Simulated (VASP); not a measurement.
These are PBEsol GGA, VASP's PBE PAW potentials (set 64) (plane waves; VASP) values and carry that method's errors.

VASP input:

### INCAR
```
ALGO = Normal
CSHIFT = 0.1
EDIFF = 1E-7
ENCUT = 400
GGA = PS
ISMEAR = 0
LASPH = .TRUE.
LCHARG = .FALSE.
LMAXMIX = 6
LOPTICS = .TRUE.
LREAL = .FALSE.
LWAVE = .FALSE.
NBANDS = 144
NEDOS = 1001
NELM = 100
PREC = Accurate
SIGMA = 0.01
SYSTEM = PtAs2
```

KPOINTS:
```
Automatic mesh
0
gamma
  9 9 9
0 0 0
```

File POSCAR:
```
PtAs2
5.9821260
  0.9999999314   0.0000000000   0.0000000000
  0.0000000000   0.9999999314   0.0000000000
  0.0000000000   0.0000000000   0.9999999314
As Pt
8 4
Direct
  0.6169706332   0.8830293668   0.1169706332
  0.1169706332   0.6169706332   0.8830293668
  0.6169706332   0.6169706332   0.6169706332
  0.3830293668   0.3830293668   0.3830293668
  0.8830293668   0.1169706332   0.6169706332
  0.8830293668   0.3830293668   0.1169706332
  0.1169706332   0.8830293668   0.3830293668
  0.3830293668   0.1169706332   0.8830293668
  0.0000000000   0.5000000000   0.5000000000
  0.5000000000   0.0000000000   0.5000000000
  0.0000000000   0.0000000000   0.0000000000
  0.5000000000   0.5000000000   0.0000000000
```

POTCAR, in this order: As Pt (PBE.64 set). Program: vasp_std.

The resulting files:

File OSZICAR:
```
       N       E                     dE             d eps       ncg     rms          rms(c)
DAV:   1     0.349914994972E+03    0.34991E+03   -0.24661E+04 12968   0.402E+02
DAV:   2    -0.592761366866E+02   -0.40919E+03   -0.36601E+03 15512   0.123E+02
DAV:   3    -0.789413127875E+02   -0.19665E+02   -0.19313E+02 15272   0.262E+01
DAV:   4    -0.790710390932E+02   -0.12973E+00   -0.12967E+00 15096   0.203E+00
DAV:   5    -0.790727017051E+02   -0.16626E-02   -0.16625E-02 15552   0.235E-01    0.234E+01
DAV:   6    -0.761822061338E+02    0.28905E+01   -0.29057E+00 14288   0.877E+00    0.942E+00
DAV:   7    -0.754938090772E+02    0.68840E+00   -0.54684E-01 14096   0.323E+00    0.544E+00
DAV:   8    -0.753471404202E+02    0.14667E+00   -0.11735E-01 14800   0.832E-01    0.913E-01
DAV:   9    -0.753420260752E+02    0.51143E-02   -0.56255E-03 16440   0.189E-01    0.340E-01
DAV:  10    -0.753419263997E+02    0.99675E-04   -0.69541E-04 14520   0.463E-02    0.449E-02
DAV:  11    -0.753419212560E+02    0.51437E-05   -0.16004E-05 15608   0.122E-02    0.165E-02
DAV:  12    -0.753419200338E+02    0.12222E-05   -0.25671E-06 14648   0.327E-03    0.231E-03
DAV:  13    -0.753419200031E+02    0.30673E-07   -0.22195E-07 16360   0.775E-04
   1 F= -.75341920E+02 E0= -.75341920E+02  d E =-.220299E-15
 imaginary and real dielectric function
```

OUTCAR:
```
------------------------ aborting loop because EDIFF is reached ----------------------------------------
  FORCE on cell =-STRESS in cart. coord.  units (eV):
  Direction    XX          YY          ZZ          XY          YZ          ZX
  --------------------------------------------------------------------------------------
  Total        0.0942508      0.0942508      0.0942508     -0.0000000     -0.0000000      0.0000000
  in kB        0.7053893      0.7053893      0.7053893     -0.0000000     -0.0000000      0.0000000
  external PRESSURE =       0.7053893 kB  Pullay stress =       0.0000000 kB
  volume of cell :      214.08
      direct lattice vectors                 reciprocal lattice vectors
     5.982125589  0.000000000  0.000000000     0.167164662  0.000000000  0.000000000
     0.000000000  5.982125589  0.000000000     0.000000000  0.167164662  0.000000000
     0.000000000  0.000000000  5.982125589     0.000000000  0.000000000  0.167164662
  FREE ENERGIE OF THE ION-ELECTRON SYSTEM (eV)
  ---------------------------------------------------
  free  energy   TOTEN  =       -75.3419200031 eV

  energy  without entropy=      -75.3419200031  energy(sigma->0) =      -75.34192000

 plasma frequency squared (from intraband transitions) (eV^2)
  --------------------------------------------------------------------------------------
       0.000      -0.000       0.000
       0.000       0.000       0.000
       0.000       0.000       0.000

 plasma frequency squared (from interband transitions, int dw w eps(2)(w)) (eV^2)
  --------------------------------------------------------------------------------------
     491.264       0.000      -0.000       0.000       0.000       0.000
      -0.000      -0.000     491.264       0.000      -0.000       0.000
       0.000      -0.000      -0.000      -0.000     491.264       0.000
```
(Selected blocks of OUTCAR.)

The compound is PtAs2 in the pyrite structure. It was relaxed first.
